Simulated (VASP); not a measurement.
These are PBE GGA with D3 dispersion (Becke-Johnson damping), VASP's PBE PAW potentials (set 64) (plane waves; VASP) values and carry that method's errors.

VASP input:

POSCAR:
```
TiN
1
    0.0000000000     2.1039838062     2.1039838062
    2.1039838062     0.0000000000     2.1039838062
    2.1039838062     2.1039838062     0.0000000000
Ti N
1 1
Direct
  0.0000000000   0.0000000000   0.0000000000
  0.5000000000   0.5000000000   0.5000000000
```

**INCAR**
```
ALGO=Normal
EDIFF=1E-7
ENCUT=520
GGA=PE
ISIF=2
ISMEAR=-5
IVDW=12
LASPH=.TRUE.
LCHARG=.TRUE.
LMAXMIX=4
LORBIT=11
LREAL=.FALSE.
LWAVE=.FALSE.
NEDOS=601
NELM=100
PREC=Accurate
SYSTEM=TiN
```

**KPOINTS**
```
Automatic mesh
0
Gamma
17 17 17
0 0 0
```

POTCAR, in this order: Ti_sv N (PBE.64 set). Program: vasp_std.

The resulting files:

OSZICAR:
```
       N       E                     dE             d eps       ncg     rms          rms(c)
DAV:   1     0.145106498320E+03    0.14511E+03   -0.90185E+03  3960   0.170E+03
DAV:   2    -0.112272560877E+02   -0.15633E+03   -0.15009E+03  4132   0.420E+02
DAV:   3    -0.241537215324E+02   -0.12926E+02   -0.12677E+02  4856   0.119E+02
DAV:   4    -0.247402611682E+02   -0.58654E+00   -0.58240E+00  5340   0.246E+01
DAV:   5    -0.247612030441E+02   -0.20942E-01   -0.20944E-01  5160   0.407E+00    0.190E+01
DAV:   6    -0.199000918347E+02    0.48611E+01   -0.30975E+01  4808   0.720E+01    0.670E+00
DAV:   7    -0.196478999361E+02    0.25219E+00   -0.31837E+00  4540   0.233E+01    0.509E+00
DAV:   8    -0.196941309140E+02   -0.46231E-01   -0.88662E-01  4236   0.138E+01    0.331E+00
DAV:   9    -0.196273557541E+02    0.66775E-01   -0.17580E-01  4228   0.664E+00    0.111E+00
DAV:  10    -0.196236336770E+02    0.37221E-02   -0.64198E-02  4356   0.384E+00    0.494E-01
DAV:  11    -0.196223714823E+02    0.12622E-02   -0.61618E-03  4588   0.114E+00    0.130E-01
DAV:  12    -0.196222772830E+02    0.94199E-04   -0.87634E-04  5200   0.475E-01    0.351E-02
DAV:  13    -0.196222739208E+02    0.33622E-05   -0.11315E-04  5008   0.157E-01    0.112E-02
DAV:  14    -0.196222734624E+02    0.45843E-06   -0.46695E-06  4660   0.286E-02    0.224E-03
DAV:  15    -0.196222732936E+02    0.16879E-06   -0.63221E-07  4904   0.105E-02    0.128E-03
DAV:  16    -0.196222733109E+02   -0.17364E-07   -0.46981E-08  2144   0.265E-03
   1 F= -.20582050E+02 E0= -.20582050E+02  d E =0.000000E+00
```

### OUTCAR
```
------------------------ aborting loop because EDIFF is reached ----------------------------------------
 Edisp (eV)   -0.95978
  FORCE on cell =-STRESS in cart. coord.  units (eV):
  Direction    XX          YY          ZZ          XY          YZ          ZX
  --------------------------------------------------------------------------------------
  Total      -0.00433    -0.00433    -0.00433     0.00000    -0.00000     0.00000
  in kB      -0.37263    -0.37263    -0.37263     0.00000    -0.00000     0.00000
  external pressure =       -0.37 kB  Pullay stress =        0.00 kB
  volume of cell :       18.63
      direct lattice vectors                 reciprocal lattice vectors
     0.000000000  2.103983806  2.103983806    -0.237644415  0.237644415  0.237644415
     2.103983806  0.000000000  2.103983806     0.237644415 -0.237644415  0.237644415
     2.103983806  2.103983806  0.000000000     0.237644415  0.237644415 -0.237644415
 POSITION                                       TOTAL-FORCE (eV/Angst)
 -----------------------------------------------------------------------------------
      0.00000      0.00000      0.00000         0.000000     -0.000000      0.000000
      2.10398      2.10398      2.10398        -0.000000      0.000000     -0.000000
 -----------------------------------------------------------------------------------
    total drift:                                0.000000     -0.000000     -0.000000
  FREE ENERGIE OF THE ION-ELECTRON SYSTEM (eV)
  ---------------------------------------------------
  free  energy   TOTEN  =       -20.5820502590 eV

  energy  without entropy=      -20.5820502590  energy(sigma->0) =      -20.58205026

 total charge

# of ion       s       p       d       tot
------------------------------------------
    1        2.188   6.242   1.999  10.429
    2        1.249   2.523   0.000   3.772
--------------------------------------------------
tot          3.437   8.765   1.999  14.200
```
(Selected blocks of OUTCAR.)

For a metal the tetrahedron method with Blöchl corrections gives inexact stress and forces.

The compound is TiN in the rock salt structure. It was relaxed first. The electron count is odd and the run is not spin-polarised, which forces a metal.
